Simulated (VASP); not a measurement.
A VASP calculation is set up with these files.

INCAR:
```
SYSTEM = HoBi
PREC = Accurate
ENCUT = 400
EDIFF = 1E-6
NELM = 100
ALGO = Normal
LREAL = .FALSE.
LASPH = .TRUE.
ISMEAR = 1
SIGMA = 1.5
GGA = PE
LMAXMIX = 6
LWAVE = .FALSE.
LCHARG = .FALSE.
ISIF = 2
```

### POSCAR
```
HoBi
1
    5.0800950000     0.0000000000     0.0000000000
   -2.5400470000     4.3994910000     0.0000000000
    0.0000000000     0.0000000000    13.5142420000
Ho Bi
2 2
Direct
  0.3333330000   0.6666670000   0.2500000000
  0.6666670000   0.3333330000   0.7500000000
  0.3333330000   0.6666670000   0.7500000000
  0.6666670000   0.3333330000   0.2500000000
```

**KPOINTS**
```
Automatic mesh
0
Gamma
5 5 2
0 0 0
```

POTCAR, in this order: Ho_3 Bi_d (PBE.64 set). Program: vasp_std.

What VASP printed:

standard output:
```
...
DAV:  54    -0.151153315043E+02    0.39739E-05    0.39636E-05   340  -0.603E-04    0.984E-03
DAV:  55    -0.151153267553E+02    0.47490E-05    0.47476E-05   340  -0.975E-04    0.101E-02
DAV:  56    -0.151153234034E+02    0.33519E-05    0.34300E-05   340  -0.833E-04    0.101E-02
DAV:  57    -0.151153200994E+02    0.33041E-05    0.33018E-05   340  -0.360E-04    0.103E-02
DAV:  58    -0.151153168898E+02    0.32096E-05    0.32335E-05   340  -0.954E-04    0.103E-02
DAV:  59    -0.151153133546E+02    0.35352E-05    0.35382E-05   340  -0.487E-04    0.105E-02
DAV:  60    -0.151153093182E+02    0.40363E-05    0.40362E-05   340  -0.923E-04    0.107E-02
DAV:  61    -0.151153055009E+02    0.38174E-05    0.38220E-05   340  -0.883E-04    0.109E-02
DAV:  62    -0.151153023353E+02    0.31656E-05    0.32063E-05   340  -0.890E-04    0.109E-02
DAV:  63    -0.151152997199E+02    0.26153E-05    0.27326E-05   340  -0.470E-04    0.107E-02
DAV:  64    -0.151152968601E+02    0.28599E-05    0.28925E-05   340  -0.339E-04    0.108E-02
DAV:  65    -0.151152941585E+02    0.27016E-05    0.26960E-05   340  -0.542E-04    0.109E-02
DAV:  66    -0.151152920096E+02    0.21489E-05    0.24764E-05   340   0.252E-04    0.102E-02
DAV:  67    -0.151152890912E+02    0.29184E-05    0.29195E-05   340   0.944E-04    0.104E-02
DAV:  68    -0.151152856983E+02    0.33929E-05    0.33996E-05   328  -0.274E-04    0.105E-02
DAV:  69    -0.151152824782E+02    0.32201E-05    0.32224E-05   328   0.394E-05    0.107E-02
DAV:  70    -0.151152797414E+02    0.27368E-05    0.27393E-05   328  -0.320E-04    0.108E-02
DAV:  71    -0.151152778124E+02    0.19290E-05    0.23244E-05   328   0.458E-04    0.101E-02
DAV:  72    -0.151152753081E+02    0.25043E-05    0.24740E-05   328   0.116E-03    0.105E-02
DAV:  73    -0.151152731274E+02    0.21807E-05    0.21787E-05   328  -0.141E-04    0.106E-02
DAV:  74    -0.151152709234E+02    0.22039E-05    0.22086E-05   328   0.321E-04    0.108E-02
DAV:  75    -0.151152689080E+02    0.20154E-05    0.20194E-05   328  -0.360E-04    0.108E-02
DAV:  76    -0.151152674556E+02    0.14524E-05    0.17316E-05   328   0.517E-04    0.104E-02
DAV:  77    -0.151152652245E+02    0.22312E-05    0.22187E-05   328   0.573E-04    0.104E-02
DAV:  78    -0.151152622664E+02    0.29580E-05    0.29475E-05   328   0.135E-04    0.103E-02
DAV:  79    -0.151152594044E+02    0.28620E-05    0.28589E-05   328   0.139E-04    0.103E-02
DAV:  80    -0.151152569547E+02    0.24497E-05    0.24593E-05   328  -0.642E-05    0.104E-02
DAV:  81    -0.151152545693E+02    0.23854E-05    0.25280E-05   328   0.187E-04    0.112E-02
DAV:  82    -0.151152527859E+02    0.17835E-05    0.17937E-05   328   0.590E-04    0.111E-02
DAV:  83    -0.151152514430E+02    0.13428E-05    0.13398E-05   316   0.264E-04    0.111E-02
DAV:  84    -0.151152500062E+02    0.14369E-05    0.14381E-05   316   0.435E-04    0.112E-02
DAV:  85    -0.151152476705E+02    0.23356E-05    0.23906E-05   316   0.104E-04    0.113E-02
DAV:  86    -0.151152445372E+02    0.31333E-05    0.33002E-05   316   0.518E-04    0.119E-02
DAV:  87    -0.151152424510E+02    0.20861E-05    0.20892E-05   316   0.705E-04    0.118E-02
DAV:  88    -0.151152412134E+02    0.12376E-05    0.12298E-05   316   0.388E-04    0.118E-02
DAV:  89    -0.151152379494E+02    0.32641E-05    0.31965E-05   316   0.416E-04    0.117E-02
DAV:  90    -0.151152354810E+02    0.24684E-05    0.25201E-05   316   0.247E-04    0.117E-02
DAV:  91    -0.151152342616E+02    0.12193E-05    0.12269E-05   316   0.107E-03    0.112E-02
DAV:  92    -0.151152331044E+02    0.11573E-05    0.11632E-05   316   0.658E-04    0.110E-02
DAV:  93    -0.151152320494E+02    0.10550E-05    0.10190E-05   316   0.105E-03    0.110E-02
DAV:  94    -0.151152310276E+02    0.10218E-05    0.10154E-05   316   0.492E-04    0.110E-02
DAV:  95    -0.151152302222E+02    0.80535E-06    0.78982E-06   316   0.674E-04

 -----------------------------------------------------------------------------
|                                                                             |
|               ----> ADVICE to this user running VASP <----                  |
|                                                                             |
|     Your highest band is occupied at some k-points! Unless you are          |
|     performing a calculation for an insulator or semiconductor, without     |
|     unoccupied bands, you have included TOO FEW BANDS!! Please increase     |
|     the parameter NBANDS in file INCAR to ensure that the highest band      |
|     is unoccupied at all k-points. It is always recommended to include      |
|     a few unoccupied bands to accelerate the convergence of                 |
|     molecular-dynamics runs (even for insulators or semiconductors),        |
|     since the presence of unoccupied bands improves wavefunction            |
|     prediction and helps to suppress 'band-crossings'.                      |
|                                                                             |
 -----------------------------------------------------------------------------

   1 F= -.15115230E+02 E0= -.15294491E+02  d E =0.537783E+00
```

### OUTCAR
```
------------------------ aborting loop because EDIFF is reached ----------------------------------------
  FORCE on cell =-STRESS in cart. coord.  units (eV):
  Direction    XX          YY          ZZ          XY          YZ          ZX
  --------------------------------------------------------------------------------------
  Total        1.9311725      1.9311722     -0.3802346      0.0000002      0.0000000      0.0000000
  in kB       10.2439085     10.2439070     -2.0169551      0.0000012      0.0000000      0.0000000
  external PRESSURE =       6.1569535 kB  Pullay stress =       0.0000000 kB
  volume of cell :      302.04
      direct lattice vectors                 reciprocal lattice vectors
     5.080095000  0.000000000  0.000000000     0.196846713  0.113649488  0.000000000
    -2.540047000  4.399491000  0.000000000     0.000000000  0.227299022  0.000000000
     0.000000000  0.000000000 13.514242000     0.000000000  0.000000000  0.073996011
 POSITION                                       TOTAL-FORCE (eV/Angst)
 -----------------------------------------------------------------------------------
     -0.00000      2.93300      3.37856         0.000000     -0.000000      0.000000
      2.54005      1.46650     10.13568         0.000000      0.000000      0.000000
     -0.00000      2.93300     10.13568        -0.000000     -0.000000      0.000000
      2.54005      1.46650      3.37856         0.000000      0.000000      0.000000
 -----------------------------------------------------------------------------------
    total drift:                               -0.001901      0.001097     -0.000438
  FREE ENERGIE OF THE ION-ELECTRON SYSTEM (eV)
  ---------------------------------------------------
  free  energy   TOTEN  =       -15.1152302222 eV

  energy  without entropy=      -15.6530135478  energy(sigma->0) =      -15.29449133
```
(Selected blocks of OUTCAR.)

**Question.** From input and log, find the fault in this run and mend it.

**Answer.** The cause: SIGMA is far too large. The run ends without an error. Against the sound run, the energy per atom (σ→0) goes up by 0.119 eV/atom; the pressure increases by 0.09 GPa. To mend it, set SIGMA = 0.1.

The mended run (PBE GGA, plane waves, VASP's PBE PAW potentials (set 64)) converges, and its OSZICAR ends with
```
   1 F= -.15766824E+02 E0= -.15768754E+02  d E =0.579119E-02
```

The structure was generated: HoBi was put into the h-BN type (P6_3/mmc), which need not be its known phase. The cell was not relaxed at this level. VASP's warning that the highest band is occupied comes from the wide smearing: with SIGMA = 0.1 and the same 28 bands it does not appear. The 4f electrons are frozen in the core of the lanthanide potential, so 4f levels, which can set the real gap, and their magnetism are missing.
